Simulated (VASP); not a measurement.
## CrAuO2 (space group R-3m): computed properties

All values below come from LDA (Ceperley-Alder, Perdew-Zunger), VASP's LDA PAW potentials (set 64) (plane waves; VASP).

For CrAuO2, the space group comes out as R-3m (166) and the cell is a = b = 2.9474 Å, c = 18.1876 Å, α = β = 90.00°, γ = 120.00°. The volume per atom is 11.40 Å^3/atom. The band gap (over mesh and band path) is 0.17 eV and the smallest direct gap (over mesh and band path) is 0.75 eV. The moment is 3.00 μB per formula unit (the primitive cell), with parallel spins. The band-edge character without spin-orbit coupling is indirect, S2-F at 0.27 to Γ and the band gap with spin-orbit coupling comes out as 0.19 eV. The density is 10.23 g/cm³.

```yaml
crystal:
  lattice:
    - [1.47368, 0.85083, 6.06252]
    - [-1.47368, 0.85083, 6.06252]
    - [0.00000, -1.70166, 6.06252]
  atoms:
    - { symbol: Cr, position: [0.50000, 0.50000, 0.50000] }
    - { symbol: Au, position: [0.00000, 0.00000, 0.00000] }
    - { symbol: O, position: [0.88674, 0.88674, 0.88674] }
    - { symbol: O, position: [0.11326, 0.11326, 0.11326] }
```

The run has a spin-polarised start. Other spin orders were not tried in this run. Unless said otherwise, spin-orbit coupling is left out, though it shifts the bands of the heavy elements here.

The structure comes from a computed database's CrAuO2 entry (R-3m); how it stands against other phases isn't given here. It was relaxed first, which changed the volume by -5 %. Symmetry was kept, so distortions that lower it aren't found.
